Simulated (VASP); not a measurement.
VASP runs on GdN (rock salt) share one base input (PBE GGA, plane waves, VASP's PBE PAW potentials (set 64)) and change the settings named in each case.

File KPOINTS:
```
Automatic mesh
0
gamma
8 8 8
```

### POSCAR
```
GdN
3.5386620
  0.0000000000   0.6894198994   0.7243619198
  0.7180233659   0.0000000000   0.7243619198
  0.7180233659   0.6894198994   0.0000000000
Gd N
1 1
direct
  0.0000000000   0.0000000000   0.0000000000
  0.4948920000   0.5051080000   0.5051080000
```

INCAR:
```
ALGO = Normal
EDIFF = 1E-6
ENCUT = 520
GGA = PE
ISIF = 2
ISMEAR = 0
LASPH = .TRUE.
LCHARG = .FALSE.
LMAXMIX = 6
LREAL = .FALSE.
LWAVE = .FALSE.
NELM = 100
PREC = Accurate
SIGMA = 0.05
SYSTEM = GdN
```

POTCAR, in this order: Gd_3 N (PBE.64 set). Program: vasp_std.

| change | E(σ→0) (eV/atom) | largest force (eV/Å) | −TS (eV) |
|---|---|---|---|
| base run | -8.0612 | 0.035 | -0.0001 |
| ISMEAR = 2, SIGMA = 0.3 | -8.0611 | 0.038 | 0.0001 |
| SIGMA = 0.02 | -8.0612 | 0.033 | 0.0000 |
| ISMEAR = 1, SIGMA = 0.01 | -8.0612 | 0.033 | 0.0000 |
| ISMEAR = -1, SIGMA = 0.3 | -8.0549 | 0.010 | -0.0824 |
| ISMEAR = 1, SIGMA = 0.1 | -8.0612 | 0.037 | 0.0002 |
| ISMEAR = -1, SIGMA = 0.5 | (withheld) | (withheld) | (withheld) |
| ISMEAR = -5, SIGMA removed | -8.0610 | 0.048 | 0.0000 |
| ISMEAR = -4, SIGMA removed | -8.0609 | 0.048 | 0.0000 |

### Question
Some entries are withheld; supply them.

### Answer

- ISMEAR = -1, SIGMA = 0.5, E(σ→0) (eV/atom): -8.0315
- ISMEAR = -1, SIGMA = 0.5, largest force (eV/Å): 0.036
- ISMEAR = -1, SIGMA = 0.5, −TS (eV): -0.3749

The 4f electrons are frozen in the core of the lanthanide potential, so 4f levels, which can set the real gap, and their magnetism are missing.

Left out are runs that ran out of time, are held back, or changed the cell or the kind of run, fixed moments of cells without a moment, rows past the twelfth, gaps on odd meshes, pressures of charged cells and columns that move by less than the noise.

The compound is GdN in the rock salt structure. The cell was not relaxed at this level, it is distorted from the ideal structure.
